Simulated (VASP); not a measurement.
Write the native input for VASP 6.6.1 that does the following.

| Item | Value |
| --- | --- |
| Task | single point |
| Functional | PBEsol |
| Potentials or basis | VASP PAW PBE potentials, release 64 (Er, O) |
| Cutoff | 520 eV |
| k mesh | 7 × 7 × 7 |
| Occupations | gaussian, width 0.05 eV |
| Spin | collinear spin, ferromagnetic start |
| Starting moments | [3.0, 0.0] μB |
| Fixed moment | 2 μB |
| Hubbard terms | Er f U = 2 eV |
| Further INCAR settings | ALGO = Normal; EDIFF = 1e-06 |

The structure of ErO lies in POSCAR:

```
ErO
1.0
    2.7442915000      0.0000000000      0.0000000000
    0.0000000000      2.7442915000      0.0000000000
    0.0000000000      0.0000000000      2.7442915000
Er O
1 1
Direct
    0.0000000000      0.0000000000      0.0000000000
    0.5000000000      0.5000000000      0.5000000000
```

The cell comes from a database or a generator and needn't be the stable form of this composition.

The input as run:

INCAR

```
ALGO = Normal
EDIFF = 1E-6
ENCUT = 520
GGA = PS
ISIF = 2
ISMEAR = 0
ISPIN = 2
LASPH = T
LCHARG = T
LDAU = T
LDAUJ = 0 0
LDAUL = 3 -1
LDAUPRINT = 1
LDAUTYPE = 2
LDAUU = 2 0
LELF = T
LMAXMIX = 6
LORBIT = 11
LREAL = F
LVHAR = T
LWAVE = F
MAGMOM = 3 0
NELM = 100
NUPDOWN = 2
PREC = Accurate
SIGMA = 0.05
```

KPOINTS

```
k-points
0
Gamma
  7 7 7
```

Potentials or basis: VASP PAW PBE potentials, release 64 (Er, O).

Command:

```bash
$ cat potpaw_PBE.64/Er/POTCAR potpaw_PBE.64/O/POTCAR > POTCAR
$ mpirun -np 1 vasp_std > vasp.out
```

Results of the run:

| Property | Result |
| --- | --- |
| Pressure | 40.1 GPa |
| Net moment | 2.00 μB per cell |
| Site moments | Er +2.06; O +0.02 μB |
| Valence electrons inside the program's atomic spheres | Er 20.13; O 5.07 |

Caveat: the magnetic or orbital state may not be the lowest; the pressure on the cell as given is tens of GPa; the PAW data sets were made with another functional, which shifts forces and pressure a little; the total moment is fixed, so each spin has its own Fermi level.

Run time: 22 s on 1 thread of Intel(R) Xeon(R) 6975P-C (Granite Rapids), with other jobs on the host, peak memory 0.15 GiB.
